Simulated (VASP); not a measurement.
These are PBE GGA, VASP's PBE PAW potentials (set 64) (plane waves; VASP) values and carry that method's errors.

VASP ran on this input.

INCAR:
```
SYSTEM = TiAl
PREC = Accurate
ENCUT = 400
EDIFF = 1E-6
NELM = 100
ALGO = Normal
LREAL = .FALSE.
LASPH = .TRUE.
ISMEAR = 0
SIGMA = 0.05
GGA = PE
LMAXMIX = 4
LWAVE = .FALSE.
LCHARG = .FALSE.
ISIF = 2
```

File KPOINTS:
```
Automatic mesh
0
Gamma
1 1 1
0 0 0
```

**POSCAR**
```
TiAl
1.0
  2.8866000000   0.0000000000   0.0000000000
  0.0000000000   2.8866000000   0.0000000000
  0.0000000000   0.0000000000   4.1514000000
Ti Al
1 1
Cart
  0.0000000000   0.0000000000   0.0000000000
  1.4433000000   1.4433000000   2.0757000000
```

POTCAR, in this order: Ti_sv Al (PBE.64 set). Program: vasp_std.

The run wrote:

**OSZICAR**
```
       N       E                     dE             d eps       ncg     rms          rms(c)
DAV:   1     0.867907418490E+02    0.86791E+02   -0.68727E+03    22   0.125E+03
DAV:   2    -0.128641333840E+02   -0.99655E+02   -0.98887E+02    22   0.309E+02
DAV:   3    -0.170888511074E+02   -0.42247E+01   -0.42151E+01    36   0.705E+01
DAV:   4    -0.171578630848E+02   -0.69012E-01   -0.68998E-01    25   0.902E+00
DAV:   5    -0.171615303678E+02   -0.36673E-02   -0.36667E-02    36   0.183E+00    0.101E+01
DAV:   6    -0.158510829704E+02    0.13104E+01   -0.87019E+00    30   0.298E+01    0.692E+00
DAV:   7    -0.157914222722E+02    0.59661E-01   -0.75671E+00    22   0.947E+00    0.342E+00
DAV:   8    -0.156057969205E+02    0.18563E+00   -0.81277E-01    22   0.986E+00    0.165E+00
DAV:   9    -0.157256985285E+02   -0.11990E+00   -0.16815E+00    22   0.325E+00    0.491E+00
DAV:  10    -0.156061069293E+02    0.11959E+00   -0.22252E+00    22   0.301E+00    0.963E-01
DAV:  11    -0.155896740850E+02    0.16433E-01   -0.18692E-02    22   0.151E+00    0.306E-01
DAV:  12    -0.156167306838E+02   -0.27057E-01   -0.29803E-01    22   0.940E-01    0.349E+00
DAV:  13    -0.155931822999E+02    0.23548E-01   -0.65530E-01    22   0.124E+00    0.756E-01
DAV:  14    -0.155924854746E+02    0.69683E-03   -0.12789E-03    22   0.453E-01    0.623E-01
DAV:  15    -0.155921546709E+02    0.33080E-03   -0.46184E-05    28   0.834E-02    0.609E-01
DAV:  16    -0.155916943917E+02    0.46028E-03   -0.17207E-05    22   0.375E-02    0.586E-01
DAV:  17    -0.155892714375E+02    0.24230E-02   -0.10234E-03    22   0.291E-01    0.480E-02
DAV:  18    -0.155894727603E+02   -0.20132E-03   -0.53806E-05    22   0.866E-02    0.153E-01
DAV:  19    -0.155894255823E+02    0.47178E-04   -0.76779E-05    22   0.831E-02    0.115E-01
DAV:  20    -0.155894162845E+02    0.92978E-05   -0.46986E-05    22   0.638E-02    0.893E-02
DAV:  21    -0.155894015624E+02    0.14722E-04   -0.25108E-05    22   0.479E-02    0.638E-02
DAV:  22    -0.155893932243E+02    0.83381E-05   -0.11264E-05    22   0.308E-02    0.394E-02
DAV:  23    -0.155893902282E+02    0.29961E-05   -0.41518E-06    22   0.193E-02    0.229E-02
DAV:  24    -0.155893887111E+02    0.15171E-05   -0.11996E-06    19   0.105E-02    0.108E-02
DAV:  25    -0.155893885962E+02    0.11491E-06   -0.25940E-07    11   0.523E-03
   1 F= -.15589389E+02 E0= -.15571223E+02  d E =-.363317E-01
```

### OUTCAR
```
------------------------ aborting loop because EDIFF is reached ----------------------------------------
  FORCE on cell =-STRESS in cart. coord.  units (eV):
  Direction    XX          YY          ZZ          XY          YZ          ZX
  --------------------------------------------------------------------------------------
  Total      -14.2613543    -14.2613543     22.4214283      0.0000000      0.0000000     -0.0000000
  in kB     -660.5467445   -660.5467445   1038.4989477      0.0000000      0.0000000     -0.0000000
  external PRESSURE =     -94.1981804 kB  Pullay stress =       0.0000000 kB
  volume of cell :       34.59
      direct lattice vectors                 reciprocal lattice vectors
     2.886600000  0.000000000  0.000000000     0.346428324  0.000000000  0.000000000
     0.000000000  2.886600000  0.000000000     0.000000000  0.346428324  0.000000000
     0.000000000  0.000000000  4.151400000     0.000000000  0.000000000  0.240882594
 POSITION                                       TOTAL-FORCE (eV/Angst)
 -----------------------------------------------------------------------------------
      0.00000      0.00000      0.00000         0.000000      0.000000      0.000000
      1.44330      1.44330      2.07570         0.000000      0.000000      0.000000
 -----------------------------------------------------------------------------------
    total drift:                               -0.000000      0.000000     -0.000000
  FREE ENERGIE OF THE ION-ELECTRON SYSTEM (eV)
  ---------------------------------------------------
  free  energy   TOTEN  =       -15.5893885962 eV

  energy  without entropy=      -15.5530569148  energy(sigma->0) =      -15.57122276
```
(Selected blocks of OUTCAR.)

The compound is TiAl in the L1_0 structure. The cell was not relaxed at this level. The k-mesh is Γ alone (spacing up to 2.18 per Å, 2π included), far too coarse for a metal in a two-atom cell. The energy and the huge stresses are therefore artefacts of the mesh, not properties of TiAl, though the SCF loop converged. The electron count is odd and the run is not spin-polarised, which forces a metal.
